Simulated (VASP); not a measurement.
# Settings for SiH₂Cl₂: NMR shieldings

SiH₂Cl₂, molecule in box, 5 atoms in the cell. LDA, GIPAW shieldings; PAW potentials Cl_GW, Si_GW, H_GW (LDA set). VASP 6.6.1.

Wanted: isotropic shielding within 1 ppm; span within 2 ppm.

Isolated molecule: yes.

POSCAR:
```
SiH2Cl2
1.0
   10.4300000000      0.0000000000      0.0000000000
    0.0000000000     10.5600000000      0.0000000000
    0.0000000000      0.0000000000     10.9300000000
Cl Si H
2 1 2
Direct
    0.3833844660      0.4705776477      0.6341857292
    0.4060977967      0.6211647727      0.3658142708
    0.4958389281      0.5010416705      0.4843046642
    0.5164717143      0.3788352273      0.4218801482
    0.6166155340      0.5605397727      0.5247712662
```

The series start from ENCUT (eV): 450; Vacuum around the molecule (Å): 8; EDIFF (eV): 1e-7; ALGO: Normal; LNMR_SYM_RED: yes. Each series keeps the choices made before it, and each single choice may use up half of a tolerance.

## ENCUT (eV)

| ENCUT (eV) | Isotropic shielding, largest deviation (ppm) | Span, largest deviation (ppm) | Time (s) |
|---|---|---|---|
| 300 | 4.5 | 1.8 | 54 |
| 400 | 0.5 | 1.1 | 113 |
| 450 | 0.7 | 0.4 | 155 |
| 550 | 0.3 | 0.1 | 165 |
| 600 | 0.1 | 0.0 | 195 |
| 750 (reference) | 0.0 | 0.0 | 309 |

Chosen: 550, the loosest value from which every tighter one stays within half of the tolerance.

## Vacuum around the molecule (Å)

| Vacuum around the molecule (Å) | Isotropic shielding, largest deviation (ppm) | Span, largest deviation (ppm) | Time (s) |
|---|---|---|---|
| 6 | 2.6 | 5.2 | 83 |
| 8 | 0.5 | 0.4 | 165 |
| 10 | 0.1 | 0.1 | 335 |
| 12 (reference) | 0.0 | 0.0 | 620 |

Chosen: 8.

## EDIFF (eV)

| EDIFF (eV) | Isotropic shielding, largest deviation (ppm) | Span, largest deviation (ppm) | Time (s) |
|---|---|---|---|
| 0.0001 | 15.8 | 3.7 | 138 |
| 1e-5 | 0.9 | 1.0 | 163 |
| 1e-6 | 0.2 | 0.2 | 170 |
| 1e-7 (reference) | 0.0 | 0.0 | 165 |

Chosen: 1e-6.

## ALGO

| ALGO | Isotropic shielding, largest deviation (ppm) | Span, largest deviation (ppm) | Time (s) |
|---|---|---|---|
| Normal | 0.0 | 0.0 | 170 |
| Fast | 0.1 | 0.1 | 164 |
| All | 0.1 | 0.3 | 172 |

Chosen: Normal; no other choice that stays within half of the tolerance saves 30 % of the time.

## LNMR_SYM_RED

| LNMR_SYM_RED | Isotropic shielding, largest deviation (ppm) | Span, largest deviation (ppm) | Time (s) |
|---|---|---|---|
| yes | 0.0 | 0.0 | 170 |
| no | 0.0 | 0.0 | 170 |

Chosen: yes.

## All choices together

| Input | Isotropic shielding, largest deviation (ppm) | Span, largest deviation (ppm) | Time (s) |
|---|---|---|---|
| defaults but for LCHIMAG (naive) | 17.4 | 6.3 | 29 |
| chosen settings | 0.5 | 0.6 | 170 |
| reference settings throughout | 0.0 | 0.0 | 1078 |

The tolerance is met.

Values of the reference run: Isotropic shielding: 843.5, 843.6, 300.8, 24.52, 24.52 ppm; Span: 318.1, 318, 79.85, 6.437, 6.478 ppm.

## The input

INCAR:
```
SYSTEM = SiH2Cl2
GGA = CA ; PREC = Accurate
ENCUT = 550 ; EDIFF = 1E-6
LREAL = .FALSE. ; LASPH = .TRUE.
ALGO = Normal ; NELM = 120
LWAVE = .FALSE. ; LCHARG = .FALSE.
LCHIMAG = .TRUE. ; LNMR_SYM_RED = .TRUE.
NLSPLINE = .TRUE. ; ISMEAR = 0
SIGMA = 0.01
```

KPOINTS:
```
k-points
0
Gamma
  1 1 1
```

Commands:
```
cat potpaw_LDA.64/Cl_GW/POTCAR potpaw_LDA.64/Si_GW/POTCAR potpaw_LDA.64/H_GW/POTCAR > POTCAR
mpirun -np 4 vasp_std > vasp.out
```

The chosen input took VASP 6.6.1 170 s on 4 cores (Intel Xeon Platinum 8559C (Emerald Rapids)), a shared host.

## An input that fails: exact exchange with linear-response shieldings

VASP's message: LCHIMAG=.TRUE. is not yet implemented for hybrid functionals (LHFCALC=.TRUE.). Please set LHFCALC=.FALSE. to use LCHIMAG.

Changes against the starting input:
```
- NELM = 120
+ NELM = 60
+ LHFCALC = True
+ HFSCREEN = 0.2
(KPOINTS)
-k-points
+Automatic mesh
+  0 0 0
```
